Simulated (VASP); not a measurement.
These are RPBE GGA, VASP's PBE PAW potentials (set 64) (plane waves; VASP 6.6.1) values and carry that method's errors.

VASP input:

File POSCAR:
```
V
2.6156440
 -0.5773502644   0.5773502644   0.5773502644
  0.5773502644  -0.5773502644   0.5773502644
  0.5773502644   0.5773502644  -0.5773502644
V
1
Cartesian
  0.0000000000   0.0000000000   0.0000000000
```

**KPOINTS**
```
k-points along high-symmetry lines
15
Line-mode
Reciprocal
  0.000000   0.000000   0.000000 ! GAMMA
  0.500000  -0.500000   0.500000 ! H

  0.500000  -0.500000   0.500000 ! H
  0.000000   0.000000   0.500000 ! N

  0.000000   0.000000   0.500000 ! N
  0.000000   0.000000   0.000000 ! GAMMA

  0.000000   0.000000   0.000000 ! GAMMA
  0.250000   0.250000   0.250000 ! P

  0.250000   0.250000   0.250000 ! P
  0.500000  -0.500000   0.500000 ! H

  0.250000   0.250000   0.250000 ! P
  0.000000   0.000000   0.500000 ! N
```

INCAR:
```
LREAL=.FALSE.   # projection in real space or not
ISMEAR=0
SIGMA=0.05
LORBIT=11   # lm-projected
LCHARG=.FALSE.
LASPH=.TRUE.
GGA=RP   # RPBE
ALGO=Normal   # blocked Davidson
LWAVE=.FALSE.
PREC=Accurate
ICHARG=11   # fixed density
NELM=100
LMAXMIX=4
EDIFF=1E-7   # SCF stop (eV)
ENCUT=520
SYSTEM=V
```

POTCAR, in this order: V_sv (PBE.64 set). Program: vasp_std. Read from the step before: CHGCAR.

The resulting files:

OSZICAR:
```
       N       E                     dE             d eps       ncg     rms          rms(c)
DAV:   1     0.878782500852E+02    0.87878E+02   -0.74950E+03  1800   0.144E+03
DAV:   2    -0.784211265365E+01   -0.95720E+02   -0.93823E+02  1844   0.372E+02
DAV:   3    -0.933504567895E+01   -0.14929E+01   -0.14349E+01  1896   0.535E+01
DAV:   4    -0.934539510343E+01   -0.10349E-01   -0.10159E-01  1856   0.452E+00
DAV:   5    -0.934550092119E+01   -0.10582E-03   -0.10582E-03  1890   0.477E-01
DAV:   6    -0.934550330703E+01   -0.23858E-05   -0.23855E-05  1870   0.670E-02
DAV:   7    -0.934550337693E+01   -0.69902E-07   -0.70508E-07  1820   0.103E-02
   1 F= -.93455034E+01 E0= -.93419057E+01  d E =-.719536E-02
```

### OUTCAR
```
 val. band max:        9.9378163351   @ k =   0.1429  -0.1429   0.1429

 cond. band min:       9.9431673709   @ k =   0.0357  -0.0357   0.0357



 k-point     1 :       0.0000    0.0000    0.0000
  band No.  band energies     occupation
      1     -54.3527      2.00000
      2     -27.6190      2.00000
      3     -27.6190      2.00000
      4     -27.6190      2.00000
      5       2.9951      2.00000
      6       9.9503      0.83408
      7       9.9503      0.83404
      8       9.9503      0.83403
      9      11.9071      0.00000
     10      11.9071      0.00000

 k-point     2 :       0.0357   -0.0357    0.0357
  band No.  band energies     occupation
      1     -54.3483      2.00000
      2     -27.6341      2.00000
      3     -27.6257      2.00000
      4     -27.6257      2.00000
      5       3.0964      2.00000
      6       9.9432      0.99299
      7       9.9432      0.99296
      8       9.9859      0.22326
      9      11.8276      0.00000
     10      11.9368      0.00000

 k-point     3 :       0.0714   -0.0714    0.0714
  band No.  band energies     occupation
      1     -54.3354      2.00000
      2     -27.6775      2.00000
      3     -27.6455      2.00000
      4     -27.6455      2.00000
      5       3.3944      2.00000
      6       9.9275      1.33553
      7       9.9275      1.33550
      8      10.0917      0.00003
      9      11.5952      0.00000
     10      12.0224      0.00000

 k-point     4 :       0.1071   -0.1071    0.1071
  band No.  band energies     occupation
      1     -54.3148      2.00000
      2     -27.7432      2.00000
      3     -27.6775      2.00000
      4     -27.6775      2.00000
      5       3.8713      2.00000
      6       9.9187      1.50523
      7       9.9187      1.50521
      8      10.2637      0.00000
      9      11.2277      0.00000
     10      12.1531      0.00000

 k-point     5 :       0.1429   -0.1429    0.1429
  band No.  band energies     occupation
...
```

The density is held fixed in this step, so its total energy and stress have no physical meaning. V is a metal: the printed valence band maximum and conduction band minimum don't mark a gap. They and the occupations rest on a Fermi level found from the k-points of the path alone, which can differ from that of a full mesh.

The compound is V in the bcc structure. It was relaxed first. The run is not spin-polarised, so no magnetic state was tried.
